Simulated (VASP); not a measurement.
# Settings for SiH₂Se₂: constrained molecular dynamics

SiH₂Se₂, molecule in box, 5 atoms in the cell. PBE, constrained or biased molecular dynamics; PAW potentials Si, Se, H (PBE set). VASP 6.6.1.

Wanted: energy drift within 1 meV/atom/ps; spread of the total energy within 1 meV/atom.

Temperature (K): 300; Held coordinates: all bonds to hydrogen; Forces: trained on the fly.

POSCAR:
```
SiH2Se2
   1.00000000000000
     9.0000000000000000    0.0000000000000000    0.0000000000000000
     0.0000000000000000    9.0000000000000000    0.0000000000000000
     0.0000000000000000    0.0000000000000000    9.0000000000000000
  Si              Se              H
     1     2     2
Direct
     0.4558954417639827    0.4680685795946077    0.4828457057374065
     0.6443187718451417    0.3974145020011933    0.6334569074173481
     0.6449966455989761    0.3524633925203836    0.3643912361411349
     0.3126288868486601    0.3858963396083375    0.4958500675292536
     0.4346737218587123    0.6304421703052127    0.4559465566290442
```

The series start from Time step (fs): 1; SHAKETOL: 1e-6. Each series keeps the choices made before it, and each single choice may use up half of a tolerance.

## Time step (fs)

| Time step (fs) | Energy drift (meV/atom/ps) | Spread of the total energy (meV/atom) | Time (s) |
|---|---|---|---|
| 4 | 0.0 | 0.2 | 1.8 |
| 3 | 0.0 | 0.1 | 2.2 |
| 2 | 0.0 | 0.0 | 2.8 |
| 1.5 | 0.0 | 0.0 | 3.4 |
| 1 | 0.0 | 0.0 | 4.9 |
| 0.5 (reference) | 0.0 | 0.0 | 9.6 |

## SHAKETOL

| SHAKETOL | Energy drift (meV/atom/ps) | Spread of the total energy (meV/atom) | Time (s) |
|---|---|---|---|
| 0.01 | -0.4 | 1.2 | 1.6 |
| 0.001 | -0.1 | 0.4 | 1.7 |
| 0.0001 | 0.0 | 0.2 | 1.7 |
| 1e-5 | 0.0 | 0.2 | 1.7 |
| 1e-6 | 0.0 | 0.2 | 1.8 |
| 1e-8 (reference) | 0.0 | 0.2 | 1.9 |

## Question

The rows run from the loosest to the tightest. For each series: choose the loosest value from which every tighter one stays within half of the tolerance.

## Answer

- Time step (fs): 4
- SHAKETOL: 0.001

## All choices together

| Input | Energy drift (meV/atom/ps) | Spread of the total energy (meV/atom) | Time (s) |
|---|---|---|---|
| no constraints at a long step (naive) | 0.0 | 0.2 | 2.1 |
| chosen settings | -0.1 | 0.4 | 1.7 |
| reference settings throughout | 0.0 | 0.0 | 9.1 |

The tolerance is met.

## The input

INCAR:
```
PREC = Normal
ENCUT = 250
ISYM = 0
ISMEAR = 0
SIGMA = 0.05
LWAVE = False
LCHARG = False
ML_LMLFF = True
ML_MODE = run
NWRITE = 0
IBRION = 0
ISIF = 2
TEBEG = 300
POTIM = 4.0
RANDOM_SEED = 330030 0 0
MDALGO = 1
ANDERSEN_PROB = 0.0
SHAKETOL = 0.001
NSW = 2500
ML_OUTBLOCK = 10
```

KPOINTS:
```
k-points
0
Gamma
  1 1 1
```

ICONST:
```
R 1 4 0
R 1 5 0
```

Commands:
```
cat potpaw_PBE.64/Si/POTCAR potpaw_PBE.64/Se/POTCAR potpaw_PBE.64/H/POTCAR > POTCAR
cp ../ML_FF ML_FF
cp ../POSCAR.min POSCAR
mpirun -np 4 vasp_gam > vasp.out
```

The naive input happens to agree within the tolerance here, in 2.1 s.

Limits: ML_FF is the force field of an earlier training run on this subject; POSCAR.min is its relaxed minimum; forces come from a force field fitted to DFT on this subject alone.

The chosen input took VASP 6.6.1 1.7 s on 4 cores (Intel Xeon Platinum 8559C (Emerald Rapids)), a shared host.

## An input that fails: atom out of range

VASP's message: Error reading ICONST (item 1): invalid definition of coordinate.
